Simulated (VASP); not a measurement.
```
CELL_PARAMETERS angstrom
      0.00000     1.78834     1.78834
      1.78834     0.00000     1.78834
      1.78834     1.78834     0.00000
ATOMIC_POSITIONS crystal
  Cu 0.00000 0.00000 0.00000
```

Level of theory: r2SCAN meta-GGA, VASP's PBE PAW potentials (set 64) (plane waves; VASP). Numerical set-up: 480 eV cut-off, 22×22×22 Γ-centred mesh, first-order Methfessel-Paxton smearing of 0.10 eV, potentials Cu.

Each row applies one change to this cell, which was relaxed at other settings and keeps the small stress of the first row; at a fixed cut-off the stress holds a Pulay part, so it need not integrate to ΔE exactly. Stress is in GPa, positive when the cell is compressed.

```tsv
change	ΔE (meV/atom)	σxx	σyy	σzz	largest shear component, with its sign (GPa)	largest force (eV/Å)
none	0.0	0.37	0.37	0.37	0.00	0.000
uniaxial strain of +0.5 % along z	-0.2	-0.38	-0.38	-0.60	0.00	0.000
uniaxial strain of -0.5 % along z	0.5	1.15	1.15	1.34	0.00	0.000
uniaxial strain of +1.0 % along z	0.1	-1.08	-1.08	-1.58	0.00	0.000
uniaxial strain of -1.0 % along z	1.3	1.93	1.93	2.38	0.00	0.000
uniaxial strain of +1.5 % along z	0.6	-1.74	-1.74	-2.57	0.00	0.000
uniaxial strain of -1.5 % along z	2.5	2.71	2.71	3.51	0.00	0.000
uniaxial strain of +2.0 % along z	1.5	-2.38	-2.38	-3.55	0.00	0.000
uniaxial strain of -2.0 % along z	4.2	3.50	3.50	4.72	0.00	0.000
uniaxial strain of +2.5 % along z	2.8	-3.07	-3.07	-4.59	0.00	0.000
uniaxial strain of -2.5 % along z	6.3	4.32	4.32	5.94	0.00	0.000
uniaxial strain of +3.0 % along z	4.4	-3.66	-3.66	-5.54	0.00	0.000
uniaxial strain of -3.0 % along z	8.8	5.22	5.22	7.12	0.00	0.000
```

Failed runs are left out, and for metals the shear rows, which the mesh's noise covers.

The compound is Cu in the fcc structure.
